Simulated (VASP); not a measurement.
# BaS in VASP: how settings move the PBE single point

The PBE single point of BaS built on the zincblende prototype, under +5.6 % biaxial strain in the (111) plane, free along [111] is repeated with altered inputs. Which of them can be trusted? This is a trial cell built on a prototype, not taken from a measured structure, and it needn't be the compound's ground state.

The runs shown are made with VASP 6.6.1. PAW datasets, plane waves. The calculation is spin-unpolarised, and the structure need not be a phase that has been made.

### Step 1. The system as given

The cell comes from an earlier relaxation with r2SCAN in another program, then strained, with the atoms relaxed again.

It is trigonal, R3m (No. 160); conventional cell a = 5.258 Å, c = 11.092 Å, 44.26 Å³ an atom. Near Ba stand 4 S at 3.03–3.11 Å; near S stand 4 Ba at 3.03–3.11 Å.

As a file:

```
CELL_PARAMETERS angstrom
-0.34396 3.37394 3.37394
3.37394 -0.34396 3.37394
3.37394 3.37394 -0.34396
ATOMIC_POSITIONS crystal
Ba 0.98823 0.98823 0.98823
S 0.26177 0.26177 0.26177
```

### Step 2. Baseline

Contents of INCAR:

```
ENCUT = 520.000000
SIGMA = 0.020000
EDIFF = 1.00e-07
GGA = PE
PREC = Accurate
IBRION = -1
ISIF = 2
ISMEAR = -1
NBANDS = 15
NELM = 120
NSW = 0
LASPH = .TRUE.
LCHARG = .FALSE.
LWAVE = .FALSE.
LREAL = .FALSE.
```

Contents of KPOINTS:

```
KPOINTS created by Atomic Simulation Environment
0
Gamma
6 6 6
0 0 0
```

Contents of POSCAR:

```
Ba S
 1.0000000000000000
    -0.3439649086000000    3.3739416861999998    3.3739416861999998
     3.3739416861999998   -0.3439649086000000    3.3739416861999998
     3.3739416861999998    3.3739416861999998   -0.3439649086000000
 Ba  S
   1   1
Cartesian
 -0.0753922433324558 -0.0753922433324558 -0.0753922433324558
  1.6763718592824557  1.6763718592824557  1.6763718592824555
```

A file KPOINTS_OPT adds named points for the levels; it doesn't enter the self-consistent loop.

Potentials: the recommended PBE PAW datasets, 16 valence electrons.

The run is started by

```bash
$ mpirun -np 1 vasp_std
```

The closing lines of the self-consistent loop in OSZICAR:

```text
DAV:  14    -0.968438120512E+01   -0.11018E-05   -0.12134E-06  1345   0.705E-03    0.367E-03
DAV:  15    -0.968438140784E+01   -0.20271E-06   -0.81442E-07  1030   0.526E-03    0.118E-03
DAV:  16    -0.968438139590E+01    0.11941E-07   -0.37941E-08  1110   0.112E-03
   1 F= -.96843814E+01 E0= -.96843814E+01  d E =-.414197E-10
```

It took 42 s on 1 MPI rank of Intel Xeon Platinum 8488C, shared host; peak memory 0.22 GiB.

Values of the reference: energy (σ→0) -9.6844 eV, pressure -0.64 GPa, gap on the mesh 2.67 eV.

### Step 3. Variant 1

Contents of INCAR:

```
SIGMA = 0.020000
EDIFF = 1.00e-07
GGA = PE
PREC = Accurate
IBRION = -1
ISIF = 2
ISMEAR = -1
NBANDS = 15
NSW = 0
LASPH = .TRUE.
LCHARG = .FALSE.
LWAVE = .FALSE.
LREAL = .FALSE.
ENCUT = 200
NELM = 64
```

Contents of KPOINTS:

```
KPOINTS created by Atomic Simulation Environment
0
Gamma
3 3 3
0 0 0
```

POSCAR is that of step 2.

The run is started by

```bash
$ mpirun -np 1 vasp_std
```

Standard output, without the iteration lines:

```text
POSCAR found type information on POSCAR BaS
 POSCAR found :  2 types and       2 ions
 LDA part: xc-table for (Slater+PW92), standard interpolation
 POSCAR, INCAR and KPOINTS ok, starting setup
 FFT: planning ... GRIDC
 FFT: planning ... GRID_SOFT
 FFT: planning ... GRID
 WAVECAR not read
 entering main loop
```

OSZICAR:

```text
N       E                     dE             d eps       ncg     rms          rms(c)
DAV:   1     0.535976037382E+02    0.53598E+02   -0.39774E+03   180   0.433E+02
DAV:   2    -0.704083480302E+01   -0.60638E+02   -0.54452E+02   243   0.123E+02
DAV:   3    -0.105561085071E+02   -0.35153E+01   -0.34982E+01   252   0.311E+01
DAV:   4    -0.106125391863E+02   -0.56431E-01   -0.56424E-01   229   0.432E+00
DAV:   5    -0.106148294019E+02   -0.22902E-02   -0.22902E-02   268   0.688E-01    0.697E+00
DAV:   6    -0.968074378111E+01    0.93409E+00   -0.12894E+00   194   0.604E+00    0.501E+00
DAV:   7    -0.964458625281E+01    0.36158E-01   -0.36965E-01   201   0.279E+00    0.297E+00
DAV:   8    -0.965830020918E+01   -0.13714E-01   -0.43324E-02   201   0.116E+00    0.506E-01
DAV:   9    -0.966462210530E+01   -0.63219E-02   -0.10586E-02   180   0.584E-01    0.358E-01
DAV:  10    -0.966816547829E+01   -0.35434E-02   -0.18795E-03   208   0.200E-01    0.718E-02
DAV:  11    -0.966973977303E+01   -0.15743E-02   -0.17960E-03   187   0.199E-01    0.335E-02
DAV:  12    -0.966979460419E+01   -0.54831E-04   -0.83064E-05   243   0.420E-02    0.210E-02
DAV:  13    -0.966980622695E+01   -0.11623E-04   -0.15635E-05   187   0.221E-02    0.115E-02
DAV:  14    -0.966980777710E+01   -0.15501E-05   -0.26040E-06   222   0.837E-03    0.354E-03
DAV:  15    -0.966980785378E+01   -0.76681E-07   -0.66578E-07   194   0.432E-03
   1 F= -.96698079E+01 E0= -.96698079E+01  d E =-.102935E-11
```

Parts of OUTCAR:

```text
k-points           NKPTS =      6   k-points in BZ     NKDIM =      6   number of bands    NBANDS=     15

   NELECT =      16.0000    total number of electrons

   dimension x,y,z NGX =    24 NGY =   24 NGZ =   24
   dimension x,y,z NGXF=    48 NGYF=   48 NGZF=   48

  energy-cutoff  :      200.00
  volume of cell :       88.52
      direct lattice vectors                 reciprocal lattice vectors
    -0.343964909  3.373941686  3.373941686    -0.127260912  0.141707652  0.141707652
     3.373941686 -0.343964909  3.373941686     0.141707652 -0.127260912  0.141707652
     3.373941686  3.373941686 -0.343964909     0.141707652  0.141707652 -0.127260912

 k-points in reciprocal lattice and weights: KPOINTS created by Atomic Simulation Env
   0.00000000  0.00000000  0.00000000       0.037
   0.33333333 -0.00000000 -0.00000000       0.222
   0.33333333  0.33333333  0.00000000       0.222
  -0.33333333  0.33333333  0.00000000       0.222
   0.33333333  0.33333333  0.33333333       0.074
  -0.33333333  0.33333333  0.33333333       0.222

 E-fermi :   0.2725

 k-point     1 :       0.0000    0.0000    0.0000
  band No.  band energies     occupation
      1     -26.4483      2.00000
      2     -11.6439      2.00000
      3     -11.6043      2.00000
      4     -11.6043      2.00000
      5     -10.0681      2.00000
      6      -0.8723      2.00000
      7      -0.8723      2.00000
      8      -0.5472      2.00000
      9       2.4718      0.00000
     10       4.7228      0.00000
     11       4.7228      0.00000
     12       6.2940      0.00000
     13       6.8369      0.00000
     14       6.8369      0.00000
     15       8.6679      0.00000

 k-point     2 :       0.3333   -0.0000   -0.0000
  band No.  band energies     occupation
      1     -26.4393      2.00000
      2     -12.0562      2.00000
      3     -11.6318      2.00000
      4     -11.6173      2.00000
      5      -9.6279      2.00000
      6      -0.9708      2.00000
      7      -0.5952      2.00000
      8      -0.4855      2.00000
      9       3.9159      0.00000
     10       4.1713      0.00000
     11       4.9179      0.00000
     12       5.6495      0.00000
     13       6.1005      0.00000
     14       6.7309      0.00000
     15       7.5536      0.00000

 k-point     3 :       0.3333    0.3333    0.0000
  band No.  band energies     occupation
      1     -26.4340      2.00000
      2     -12.1059      2.00000
      3     -11.6857      2.00000
      4     -11.6581      2.00000
      5      -9.5366      2.00000
      6      -1.1805      2.00000
      7      -0.4277      2.00000
      8      -0.3305      2.00000
      9       3.3316      0.00000
     10       4.6237      0.00000
     11       5.5798      0.00000
     12       5.7378      0.00000
     13       6.3454      0.00000
     14       6.8168      0.00000
     15       9.0321      0.00000

[... the tables of k-points 4 to 6 left out ...]

  Total       -1.1747061     -1.1747061     -1.1747061      0.3252972      0.3252972      0.3252972
  in kB      -21.2616541    -21.2616541    -21.2616541      5.8877331      5.8877331      5.8877331
  external PRESSURE =     -21.2616541 kB  Pullay stress =       0.0000000 kB

 POSITION                                       TOTAL-FORCE (eV/Angst)
 -----------------------------------------------------------------------------------
      6.32853      6.32853      6.32853        -0.004061     -0.004061     -0.004061
      1.67637      1.67637      1.67637         0.004061      0.004061      0.004061
 -----------------------------------------------------------------------------------
    total drift:                                0.000188      0.000188      0.000188

  FREE ENERGIE OF THE ION-ELECTRON SYSTEM (eV)
  ---------------------------------------------------
  free  energy   TOTEN  =        -9.6698078538 eV

  energy  without entropy=       -9.6698078538  energy(sigma->0) =       -9.66980785
```

Wall time 4.8 s (1 MPI rank of Intel Xeon Platinum 8488C, shared host); peak memory 0.13 GiB.

Changed: ENCUT = 200, NELM = 64, mesh 3×3×3. The run ends normally. Against the reference the energy moves by +7.3 meV/atom; the pressure goes from -0.6 to -2.1 GPa, the gap on the mesh goes from 2.67 to 2.72 eV. These settings are too coarse to quote the result as the crystal's.

### Step 4. Variant 2

INCAR: that of step 2 with these lines changed.

```diff
@@ -8,3 +8,2 @@
 ISMEAR = -1
-NBANDS = 15
 NELM = 120
@@ -15 +14,3 @@
 LREAL = .FALSE.
+ISYM = 0
+NBANDS = 20
```

Contents of KPOINTS:

```
KPOINTS created by Atomic Simulation Environment
0
Gamma
4 4 4
0 0 0
```

POSCAR is that of step 2.

The run is started by

```bash
$ mpirun -np 1 vasp_std
```

Printed to the terminal (iteration lines stand in OSZICAR):

```text
POSCAR found type information on POSCAR BaS
 POSCAR found :  2 types and       2 ions
 LDA part: xc-table for (Slater+PW92), standard interpolation
 POSCAR, INCAR and KPOINTS ok, starting setup
 FFT: planning ... GRIDC
 FFT: planning ... GRID_SOFT
 FFT: planning ... GRID
 WAVECAR not read
 entering main loop
```

OSZICAR:

```text
N       E                     dE             d eps       ncg     rms          rms(c)
DAV:   1     0.804896586081E+02    0.80490E+02   -0.61479E+03  1440   0.666E+02
DAV:   2    -0.461458283103E+01   -0.85104E+02   -0.77185E+02  1912   0.136E+02
DAV:   3    -0.105155210910E+02   -0.59009E+01   -0.58502E+01  1856   0.347E+01
DAV:   4    -0.106687050607E+02   -0.15318E+00   -0.15308E+00  2040   0.534E+00
DAV:   5    -0.106702300487E+02   -0.15250E-02   -0.15249E-02  1812   0.472E-01    0.492E+00
DAV:   6    -0.969582476156E+01    0.97441E+00   -0.78242E-01  1592   0.474E+00    0.331E+00
DAV:   7    -0.965919281209E+01    0.36632E-01   -0.30447E-01  1864   0.230E+00    0.233E+00
DAV:   8    -0.967671685690E+01   -0.17524E-01   -0.40875E-02  1824   0.113E+00    0.305E-01
DAV:   9    -0.967978263536E+01   -0.30658E-02   -0.10313E-02  1596   0.568E-01    0.369E-01
DAV:  10    -0.968381132892E+01   -0.40287E-02   -0.26651E-03  1648   0.234E-01    0.725E-02
DAV:  11    -0.968412986954E+01   -0.31854E-03   -0.86492E-04  1684   0.131E-01    0.465E-02
DAV:  12    -0.968421224858E+01   -0.82379E-04   -0.19177E-04  1648   0.582E-02    0.329E-02
DAV:  13    -0.968420677160E+01    0.54770E-05   -0.12866E-05  1988   0.178E-02    0.168E-02
DAV:  14    -0.968420771275E+01   -0.94115E-06   -0.17577E-06  1620   0.627E-03    0.515E-03
DAV:  15    -0.968420793372E+01   -0.22097E-06   -0.43544E-07  1680   0.327E-03    0.104E-03
DAV:  16    -0.968420797240E+01   -0.38689E-07   -0.57737E-08  1552   0.120E-03
   1 F= -.96842080E+01 E0= -.96842080E+01  d E =-.372642E-11
```

From OUTCAR:

```text
k-points           NKPTS =     36   k-points in BZ     NKDIM =     36   number of bands    NBANDS=     20

   NELECT =      16.0000    total number of electrons

   dimension x,y,z NGX =    36 NGY =   36 NGZ =   36
   dimension x,y,z NGXF=    72 NGYF=   72 NGZF=   72

  energy-cutoff  :      520.00
  volume of cell :       88.52
      direct lattice vectors                 reciprocal lattice vectors
    -0.343964909  3.373941686  3.373941686    -0.127260912  0.141707652  0.141707652
     3.373941686 -0.343964909  3.373941686     0.141707652 -0.127260912  0.141707652
     3.373941686  3.373941686 -0.343964909     0.141707652  0.141707652 -0.127260912

 k-points in reciprocal lattice and weights: KPOINTS created by Atomic Simulation Env
   0.00000000  0.00000000  0.00000000       0.016
   0.25000000 -0.00000000 -0.00000000       0.031
  -0.00000000  0.25000000 -0.00000000       0.031
  -0.00000000 -0.00000000  0.25000000       0.031
   0.50000000 -0.00000000 -0.00000000       0.016
  -0.00000000  0.50000000 -0.00000000       0.016
  -0.00000000 -0.00000000  0.50000000       0.016
   0.25000000  0.25000000 -0.00000000       0.031
[... 28 more k-points ...]

 E-fermi :   0.2863

 k-point     1 :       0.0000    0.0000    0.0000
  band No.  band energies     occupation
      1     -26.4542      2.00000
      2     -11.6485      2.00000
      3     -11.6111      2.00000
      4     -11.6111      2.00000
      5     -10.0398      2.00000
      6      -0.8860      2.00000
      7      -0.8860      2.00000
      8      -0.5525      2.00000
      9       2.4685      0.00000
     10       4.7120      0.00000
     11       4.7120      0.00000
     12       6.2791      0.00000
     13       6.8231      0.00000
     14       6.8231      0.00000
     15       8.6368      0.00000
     16       8.6368      0.00000
     17      10.4931      0.00000
     18      11.9212      0.00000
     19      12.1424      0.00000
     20      12.1424      0.00000

 k-point     2 :       0.2500   -0.0000   -0.0000
  band No.  band energies     occupation
      1     -26.4482      2.00000
      2     -11.9378      2.00000
      3     -11.6314      2.00000
      4     -11.6197      2.00000
      5      -9.7285      2.00000
      6      -0.9883      2.00000
      7      -0.7037      2.00000
      8      -0.5166      2.00000
      9       3.4982      0.00000
     10       4.2539      0.00000
     11       4.7742      0.00000
     12       5.9517      0.00000
     13       6.4768      0.00000
     14       6.7204      0.00000
     15       7.5779      0.00000
     16       9.6756      0.00000
     17      10.5906      0.00000
     18      11.7900      0.00000
     19      12.0312      0.00000
     20      12.6973      0.00000

[... the tables of k-points 3 to 36 left out ...]

  Total       -0.3549860     -0.3549861     -0.3549864      0.3027895      0.3027890      0.3027891
  in kB       -6.4250878     -6.4250895     -6.4250952      5.4803541      5.4803454      5.4803469
  external PRESSURE =      -6.4250908 kB  Pullay stress =       0.0000000 kB

 POSITION                                       TOTAL-FORCE (eV/Angst)
 -----------------------------------------------------------------------------------
      6.32853      6.32853      6.32853         0.004988      0.004988      0.004989
      1.67637      1.67637      1.67637        -0.004988     -0.004988     -0.004989
 -----------------------------------------------------------------------------------
    total drift:                                0.000010      0.000009      0.000009

  FREE ENERGIE OF THE ION-ELECTRON SYSTEM (eV)
  ---------------------------------------------------
  free  energy   TOTEN  =        -9.6842079724 eV

  energy  without entropy=       -9.6842079724  energy(sigma->0) =       -9.68420797
```

It took 56 s on 1 MPI rank of Intel Xeon Platinum 8488C, shared host; peak memory 0.23 GiB.

Changed: ISYM = 0, NBANDS = 20, mesh 4×4×4. The run ends normally. Against the reference the energy moves by +0.1 meV/atom.

[end of part 1 of 2]
